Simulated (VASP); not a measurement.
Computed with PBEsol GGA, VASP's PBE PAW potentials (set 64) (plane waves; VASP 6.6.1).

A VASP calculation is set up with these files.

**POSCAR**
```
Tl
1
   -1.9233092061     1.9233092061     1.9233092061
    1.9233092061    -1.9233092061     1.9233092061
    1.9233092061     1.9233092061    -1.9233092061
Tl
1
Direct
  0.0000000000   0.0000000000   0.0000000000
```

**INCAR**
```
SYSTEM = Tl
PREC = Accurate
ENCUT = 400
EDIFF = 1E-7
NELM = 100
ALGO = Normal
LREAL = .FALSE.
LASPH = .TRUE.
ISMEAR = 0
SIGMA = 0.05
GGA = PS
LMAXMIX = 4
LWAVE = .FALSE.
LCHARG = .FALSE.
LORBIT = 11
ICHARG = 11
```

**KPOINTS**
```
k-points along high-symmetry lines
15
Line-mode
Reciprocal
  0.000000   0.000000   0.000000 ! GAMMA
  0.500000  -0.500000   0.500000 ! H

  0.500000  -0.500000   0.500000 ! H
  0.000000   0.000000   0.500000 ! N

  0.000000   0.000000   0.500000 ! N
  0.000000   0.000000   0.000000 ! GAMMA

  0.000000   0.000000   0.000000 ! GAMMA
  0.250000   0.250000   0.250000 ! P

  0.250000   0.250000   0.250000 ! P
  0.500000  -0.500000   0.500000 ! H

  0.250000   0.250000   0.250000 ! P
  0.000000   0.000000   0.500000 ! N
```

POTCAR, in this order: Tl_d (PBE.64 set). Program: vasp_std. Read from the step before: CHGCAR.

Output

OSZICAR:
```
       N       E                     dE             d eps       ncg     rms          rms(c)
DAV:   1     0.351947026737E+02    0.35195E+02   -0.59939E+03  2058   0.897E+02
DAV:   2    -0.170999208096E+01   -0.36905E+02   -0.36317E+02  1866   0.186E+02
DAV:   3    -0.201644920149E+01   -0.30646E+00   -0.30544E+00  2164   0.166E+01
DAV:   4    -0.201771170044E+01   -0.12625E-02   -0.12624E-02  2042   0.119E+00
DAV:   5    -0.201772687589E+01   -0.15175E-04   -0.15175E-04  2120   0.124E-01
DAV:   6    -0.201772711425E+01   -0.23836E-06   -0.23839E-06  2064   0.153E-02
DAV:   7    -0.201772711853E+01   -0.42710E-08   -0.39036E-08  1646   0.199E-03
   1 F= -.20177271E+01 E0= -.20174547E+01  d E =-.544739E-03
```

### OUTCAR
```
 val. band max:        6.5494885805   @ k =   0.1786   0.1786   0.1786

 cond. band min:       6.6081971351   @ k =   0.0000   0.0000   0.3571



 k-point     1 :       0.0000    0.0000    0.0000
  band No.  band energies     occupation
      1      -5.1805      2.00000
      2      -5.1805      2.00000
      3      -5.1805      2.00000
      4      -4.7396      2.00000
      5      -4.7396      2.00000
      6      -3.6619      2.00000
      7      17.3315      0.00000
      8      17.3315      0.00000
      9      17.3315      0.00000
     10      18.7673      0.00000

 k-point     2 :       0.0357   -0.0357    0.0357
  band No.  band energies     occupation
      1      -5.1766      2.00000
      2      -5.1766      2.00000
      3      -5.1724      2.00000
      4      -4.7476      2.00000
      5      -4.7374      2.00000
      6      -3.6038      2.00000
      7      16.7788      0.00000
      8      17.0843      0.00000
      9      17.0843      0.00000
     10      18.4463      0.00000

 k-point     3 :       0.0714   -0.0714    0.0714
  band No.  band energies     occupation
      1      -5.1645      2.00000
      2      -5.1645      2.00000
      3      -5.1484      2.00000
      4      -4.7712      2.00000
      5      -4.7340      2.00000
      6      -3.4276      2.00000
      7      15.6171      0.00000
      8      16.3807      0.00000
      9      16.3807      0.00000
     10      17.7545      0.00000

 k-point     4 :       0.1071   -0.1071    0.1071
  band No.  band energies     occupation
      1      -5.1435      2.00000
      2      -5.1435      2.00000
      3      -5.1098      2.00000
      4      -4.8094      2.00000
      5      -4.7369      2.00000
      6      -3.1296      2.00000
      7      14.3424      0.00000
      8      15.4194      0.00000
      9      15.4194      0.00000
     10      16.9875      0.00000

 k-point     5 :       0.1429   -0.1429    0.1429
  band No.  band energies     occupation
...
```

This crystal is a metal: the "val. band max" and "cond. band min" in the log are only the highest filled and lowest empty states among the k-points sampled on the path, not the edges of a gap. Which states count as filled follows from a Fermi level set on these path points alone, which can differ clearly from the crystal's own, found on a full k-mesh. The density is held fixed in this step, so its total energy and stress have no physical meaning. Unless said otherwise, spin-orbit coupling is left out, though it shifts the bands of the heavy elements here.

The structure was generated: Tl was put into the bcc type (Im-3m), which need not be its known phase. It was relaxed first.
